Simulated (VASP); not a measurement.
All values below come from PBE GGA + U (Dudarev), VASP's PBE PAW potentials (set 64) (plane waves; VASP).

VASP ran on this input.

### INCAR
```
LDAUL = 2 -1
LDAUU = 5.3 0
EDIFF = 1E-6   # SCF stop (eV)
LORBIT = 11
SYSTEM = Fe2O3
LWAVE = .FALSE.
ISMEAR = -1
LDAU = .TRUE.
LCHARG = .FALSE.
GGA = PE   # PBE
ENCUT = 400   # plane-wave cut-off (eV)
LREAL = .FALSE.   # projection in real space or not
ISPIN = 2   # spin-polarised
LDAUJ = 0 0
LDAUTYPE = 2   # Dudarev
PREC = Accurate
LASPH = .TRUE.   # aspherical one-centre terms
ALGO = Normal   # blocked Davidson
ISIF = 2
LMAXMIX = 4   # l cut-off of mixed one-centre charges
NELM = 100
SIGMA = 0.1
```

KPOINTS:
```
Automatic mesh
0
G
4 4 4
0 0 0
```

**POSCAR**
```
Fe2O3
1
    2.5304200000     1.4609390000     4.5634250000
   -2.5304200000     1.4609390000     4.5634250000
    0.0000000000    -2.9218770000     4.5634250000
Fe O
4 6
Direct
  0.8548200000   0.8548200000   0.8548200000
  0.1451800000   0.1451800000   0.1451800000
  0.6451800000   0.6451800000   0.6451800000
  0.3548200000   0.3548200000   0.3548200000
  0.4446000000   0.7500000000   0.0554000000
  0.5554000000   0.2500000000   0.9446000000
  0.0554000000   0.4446000000   0.7500000000
  0.9446000000   0.5554000000   0.2500000000
  0.7500000000   0.0554000000   0.4446000000
  0.2500000000   0.9446000000   0.5554000000
```

POTCAR, in this order: Fe O (PBE.64 set). Program: vasp_std. The INCAR's line for the spin-polarised start is left out here.

Output

**OSZICAR**
```
       N       E                     dE             d eps       ncg     rms          rms(c)
DAV:   1     0.736792882612E+03    0.73679E+03   -0.26893E+04  2496   0.140E+03
DAV:   2     0.364447741763E+02   -0.70035E+03   -0.63036E+03  2664   0.394E+02
DAV:   3    -0.843267085595E+02   -0.12077E+03   -0.11732E+03  2928   0.191E+02
DAV:   4    -0.890294375517E+02   -0.47027E+01   -0.46850E+01  3072   0.408E+01
DAV:   5    -0.891600864558E+02   -0.13065E+00   -0.13062E+00  3104   0.614E+00    0.542E+01
DAV:   6    -0.637542893785E+02    0.25406E+02   -0.14616E+02  3648   0.143E+02    0.805E+01
DAV:   7    -0.667965146602E+02   -0.30422E+01   -0.19092E+01  2848   0.316E+01    0.447E+01
DAV:   8    -0.662638488383E+02    0.53267E+00   -0.38877E+00  3840   0.197E+01    0.301E+01
DAV:   9    -0.661724490516E+02    0.91400E-01   -0.86791E-01  3624   0.145E+01    0.632E+00
DAV:  10    -0.662398953355E+02   -0.67446E-01   -0.14664E-01  3032   0.457E+00    0.245E+00
DAV:  11    -0.662336298726E+02    0.62655E-02   -0.94678E-02  2984   0.447E+00    0.104E+00
DAV:  12    -0.662359185523E+02   -0.22887E-02   -0.76670E-02  3256   0.289E+00    0.409E-01
DAV:  13    -0.662371293129E+02   -0.12108E-02   -0.75432E-03  2824   0.696E-01    0.343E-01
DAV:  14    -0.662374631734E+02   -0.33386E-03   -0.65746E-04  3408   0.320E-01    0.183E-01
DAV:  15    -0.662375693881E+02   -0.10621E-03   -0.69233E-04  3120   0.234E-01    0.791E-02
DAV:  16    -0.662375772170E+02   -0.78289E-05   -0.20366E-04  2848   0.157E-01    0.130E-02
DAV:  17    -0.662375778265E+02   -0.60954E-06   -0.22537E-05  3224   0.343E-02    0.166E-02
DAV:  18    -0.662375768936E+02    0.93292E-06   -0.38450E-06  2352   0.173E-02
   1 F= -.66237577E+02 E0= -.66237483E+02  d E =-.188578E-03  mag=    19.9998
```

OUTCAR:
```
------------------------ aborting loop because EDIFF is reached ----------------------------------------
  FORCE on cell =-STRESS in cart. coord.  units (eV):
  Direction    XX          YY          ZZ          XY          YZ          ZX
  --------------------------------------------------------------------------------------
  Total        0.3411592      0.3411592     -0.4720824      0.0000000     -0.0000000      0.0000000
  in kB        5.4000884      5.4000884     -7.4724259      0.0000000     -0.0000005      0.0000000
  external PRESSURE =       1.1092503 kB  Pullay stress =       0.0000000 kB
  volume of cell :      101.22
      direct lattice vectors                 reciprocal lattice vectors
     2.530420000  1.460939000  4.563425000     0.197595656  0.114081905  0.073044543
    -2.530420000  1.460939000  4.563425000    -0.197595656  0.114081905  0.073044543
     0.000000000 -2.921877000  4.563425000     0.000000000 -0.228163811  0.073044568
 POSITION                                       TOTAL-FORCE (eV/Angst)
 -----------------------------------------------------------------------------------
      0.00000      0.00000     11.70272         0.000000     -0.000000     -0.265315
      0.00000      0.00000      1.98755         0.000000      0.000000      0.265315
      0.00000      0.00000      8.83269         0.000000      0.000000      0.265315
      0.00000      0.00000      4.85758         0.000000     -0.000000     -0.265315
     -0.77279      1.58337      5.70428         0.060799      0.105307     -0.000000
      0.77279     -1.58336      7.98599        -0.060799     -0.105307     -0.000000
     -0.98484     -1.46094      5.70428        -0.121598      0.000000     -0.000000
      0.98484      1.46094      7.98599         0.121598      0.000000     -0.000000
      1.75763     -0.12243      5.70428         0.060799     -0.105307     -0.000000
     -1.75763      0.12243      7.98599        -0.060799      0.105307     -0.000000
 -----------------------------------------------------------------------------------
    total drift:                               -0.000000     -0.000000      0.000000
  FREE ENERGIE OF THE ION-ELECTRON SYSTEM (eV)
  ---------------------------------------------------
  free  energy   TOTEN  =       -66.2375768936 eV

  energy  without entropy=      -66.2373883160  energy(sigma->0) =      -66.23748260

 total charge

# of ion       s       p       d       tot
------------------------------------------
    1        0.386   0.557   5.799   6.742
    2        0.386   0.557   5.799   6.742
    3        0.386   0.557   5.799   6.742
    4        0.386   0.557   5.799   6.742
    5        1.583   3.514   0.000   5.097
    6        1.583   3.514   0.000   5.097
    7        1.583   3.514   0.000   5.097
    8        1.583   3.514   0.000   5.097
    9        1.583   3.514   0.000   5.097
   10        1.583   3.514   0.000   5.097
--------------------------------------------------
tot         11.041  23.313  23.197  57.551

 magnetization (x)

# of ion       s       p       d       tot
------------------------------------------
    1        0.027   0.043   4.358   4.428
    2        0.027   0.043   4.358   4.428
    3        0.027   0.043   4.358   4.428
    4        0.027   0.043   4.358   4.428
    5        0.020   0.317   0.000   0.337
    6        0.020   0.317   0.000   0.337
    7        0.020   0.317   0.000   0.337
    8        0.020   0.317   0.000   0.337
    9        0.020   0.317   0.000   0.337
   10        0.020   0.317   0.000   0.337
--------------------------------------------------
tot          0.227   2.073  17.433  19.733
```
(Selected blocks of OUTCAR.)

At this cut-off the stress carries a Pulay error, which pulls relaxed volumes low. The run starts from parallel Fe moments and stays ferromagnetic. Corundum-type Fe2O3 (hematite) is antiferromagnetic in its ground state, so the energy, forces, stress and moments here are those of a higher magnetic state. Other spin orders were not tried in this run.

The structure comes from a computed database's Fe2O3 entry; how it stands against other phases isn't given here. The cell was not relaxed at this level.
